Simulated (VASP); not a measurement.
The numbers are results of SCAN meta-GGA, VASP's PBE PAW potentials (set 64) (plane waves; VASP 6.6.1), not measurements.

A VASP calculation is set up with these files.

**POSCAR**
```
EuS
1
    0.0000000000     2.9111691024     2.9111691024
    2.9111691024     0.0000000000     2.9111691024
    2.9111691024     2.9111691024     0.0000000000
Eu S
1 1
Direct
  0.0000000000   0.0000000000   0.0000000000
  0.5000000000   0.5000000000   0.5000000000
```

### INCAR
```
LMAXMIX = 6   # l cut-off of mixed one-centre charges
LORBIT = 11   # lm-projected
LASPH = .TRUE.   # aspherical one-centre terms
ISIF = 2   # forces and stress, cell fixed
NEDOS = 601
NELM = 100
ALGO = Normal   # blocked Davidson
ISMEAR = -5
PREC = Accurate
LCHARG = .FALSE.
SYSTEM = EuS
LMIXTAU = .TRUE.
ENCUT = 520   # plane-wave cut-off (eV)
LREAL = .FALSE.
LWAVE = .FALSE.
METAGGA = SCAN
EDIFF = 1E-7   # SCF stop (eV)
```

File KPOINTS:
```
Automatic
0
gamma
 9 9 9
```

File KPOINTS_OPT:
```
k-points along high-symmetry lines
10
Line-mode
Reciprocal
  0.000000   0.000000   0.000000 ! GAMMA
  0.500000   0.000000   0.500000 ! X

  0.500000   0.000000   0.500000 ! X
  0.625000   0.250000   0.625000 ! U

  0.375000   0.375000   0.750000 ! K
  0.000000   0.000000   0.000000 ! GAMMA

  0.000000   0.000000   0.000000 ! GAMMA
  0.500000   0.500000   0.500000 ! L

  0.500000   0.500000   0.500000 ! L
  0.500000   0.250000   0.750000 ! W

  0.500000   0.250000   0.750000 ! W
  0.500000   0.000000   0.500000 ! X
```

POTCAR, in this order: Eu_2 S (PBE.64 set). Program: vasp_std.

Output of the run:

OSZICAR:
```
       N       E                     dE             d eps       ncg     rms          rms(c)
DAV:   1     0.237925267502E+02    0.23793E+02   -0.61088E+03   802   0.117E+03
DAV:   2    -0.520187698813E+02   -0.75811E+02   -0.72096E+02  1097   0.291E+02
DAV:   3    -0.585128660009E+02   -0.64941E+01   -0.64088E+01  1220   0.693E+01
DAV:   4    -0.586237849575E+02   -0.11092E+00   -0.11060E+00  1254   0.799E+00
DAV:   5    -0.586258266668E+02   -0.20417E-02   -0.20406E-02  1223   0.966E-01    0.160E+01
DAV:   6    -0.568961471709E+02    0.17297E+01   -0.19109E+00  1223   0.172E+01    0.102E+01
DAV:   7    -0.569743642628E+02   -0.78217E-01   -0.37738E-01  1230   0.707E+00    0.316E+00
DAV:   8    -0.571827046118E+02   -0.20834E+00   -0.36475E-01  1209   0.739E+00    0.108E+00
DAV:   9    -0.568530493562E+02    0.32966E+00   -0.33775E-01  1216   0.603E+00    0.111E+00
DAV:  10    -0.570651311068E+02   -0.21208E+00   -0.87729E-02  1212   0.353E+00    0.362E-01
DAV:  11    -0.570260582875E+02    0.39073E-01   -0.59183E-02  1209   0.230E+00    0.117E+00
DAV:  12    -0.570713752366E+02   -0.45317E-01   -0.76937E-02  1231   0.247E+00    0.106E-01
DAV:  13    -0.570687582181E+02    0.26170E-02   -0.21766E-03   904   0.621E-01    0.151E-01
DAV:  14    -0.570691306795E+02   -0.37246E-03   -0.37119E-04  1268   0.205E-01    0.333E-02
DAV:  15    -0.570694548702E+02   -0.32419E-03   -0.17505E-04   959   0.169E-01    0.138E-02
DAV:  16    -0.570694948960E+02   -0.40026E-04   -0.13555E-05  1230   0.533E-02    0.116E-02
DAV:  17    -0.570694855194E+02    0.93766E-05   -0.76060E-06  1059   0.379E-02    0.340E-03
DAV:  18    -0.570694895807E+02   -0.40613E-05   -0.12820E-06   902   0.160E-02    0.152E-03
DAV:  19    -0.570694814681E+02    0.81126E-05   -0.61634E-07   899   0.113E-02    0.222E-03
DAV:  20    -0.570694837341E+02   -0.22660E-05   -0.22155E-07   902   0.759E-03    0.124E-03
DAV:  21    -0.570694841670E+02   -0.43293E-06   -0.12501E-08   586   0.163E-03    0.865E-04
DAV:  22    -0.570694840520E+02    0.11497E-06   -0.12700E-09   538   0.755E-04    0.670E-04
DAV:  23    -0.570694840598E+02   -0.77533E-08   -0.21844E-09   520   0.572E-04
   1 F= -.57069484E+02 E0= -.57069484E+02  d E =0.000000E+00
       N       E                     dE             ncg
       N       E                     dE             ncg
```

### OUTCAR
```
------------------------ aborting loop because EDIFF is reached ----------------------------------------
  FORCE on cell =-STRESS in cart. coord.  units (eV):
  Direction    XX          YY          ZZ          XY          YZ          ZX
  --------------------------------------------------------------------------------------
  Total       -0.0079157     -0.0079157     -0.0079157      0.0000000     -0.0000000      0.0000000
  in kB       -0.2570211     -0.2570211     -0.2570211      0.0000000     -0.0000000      0.0000000
  external PRESSURE =      -0.2570211 kB  Pullay stress =       0.0000000 kB
  volume of cell :       49.34
      direct lattice vectors                 reciprocal lattice vectors
     0.000000000  2.911169102  2.911169102    -0.171752304  0.171752304  0.171752304
     2.911169102  0.000000000  2.911169102     0.171752304 -0.171752304  0.171752304
     2.911169102  2.911169102  0.000000000     0.171752304  0.171752304 -0.171752304
 POSITION                                       TOTAL-FORCE (eV/Angst)
 -----------------------------------------------------------------------------------
      0.00000      0.00000      0.00000         0.000000      0.000000      0.000000
      2.91117      2.91117      2.91117        -0.000000     -0.000000      0.000000
 -----------------------------------------------------------------------------------
    total drift:                                0.000000     -0.000000     -0.000000
  FREE ENERGIE OF THE ION-ELECTRON SYSTEM (eV)
  ---------------------------------------------------
  free  energy   TOTEN  =       -57.0694840598 eV

  energy  without entropy=      -57.0694840598  energy(sigma->0) =      -57.06948406

 total charge

# of ion       s       p       d       tot
------------------------------------------
    1        0.266   6.658   0.720   7.644
    2        1.310   2.503   0.000   3.814
--------------------------------------------------
tot          1.576   9.161   0.720  11.457
```
(Selected blocks of OUTCAR.)

The 4f electrons are frozen in the core of the lanthanide potential, so 4f levels, which can set the real gap, and their magnetism are missing.

The compound is EuS in the rock salt structure. It was relaxed first, which changed the volume by -7 %.
